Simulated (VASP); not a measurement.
NbTe in VASP: convergence with PREC

Input of the first run (PREC Low); the others differ in this setting and in those tied to it:

File INCAR:

```
PREC = Low ; ENCUT = 500
EDIFF = 1E-7 ; ISMEAR = 0
SIGMA = 0.02 ; LREAL = F
LASPH = T ; NELM = 100
ALGO = Fast ; ISIF = 2
LWAVE = F ; LCHARG = F
GGA = PE ; NBANDS = 16
```

Contents of KPOINTS:

```
Automatic mesh
0
Gamma
  6 6 6
```

The input POSCAR:

```
NbTe
1.0
    3.4257000000      0.0000000000      0.0000000000
    0.0000000000      3.4257000000      0.0000000000
    0.0000000000      0.0000000000      3.4257000000
Nb Te
1 1
Direct
    0.5000030000      0.5022340000      0.5023830000
   -0.0033900000     -0.0037380000     -0.0038680000
```

Potentials or basis: VASP PAW PBE potentials, release 64 (Nb_pv, Te).

Command:

```bash
$ cat potpaw_PBE.64/Nb_pv/POTCAR potpaw_PBE.64/Te/POTCAR > POTCAR
$ mpirun -np 1 vasp_std > vasp.out
```

The cell isn't the ideal one: atoms moved at random, drawn with an rms of 0.02 Å.

The cell was built by a generator and needn't be a form met in nature.

Hardware: 1 thread of Intel(R) Xeon(R) Platinum 8259CL CPU @ 2.50GHz (Skylake/Cascade Lake) (shared host).

| PREC | energy less the tightest run, at zero smearing (meV/atom) | SCF cycles | CPU time (s) | peak memory (GiB) |
| --- | --- | --- | --- | --- |
| Low | -0.17 | 18 | 40 | 0.16 |
| Medium | -0.06 | 18 | 40 | 0.16 |
| Single | 0.01 | 18 | 89 | 0.17 |
| Normal | 0.00 | 18 | 37 | 0.18 |
| High | 0.01 | 18 | 91 | 0.17 |
| Accurate | 0.00 | 18 | 91 | 0.21 |

Against the tightest run, the energy stays within 1 meV/atom from Low on. The tightest run that finished is the yardstick and may itself not be fully converged.

Spin-orbit coupling is left out, which matters for the levels of Te.
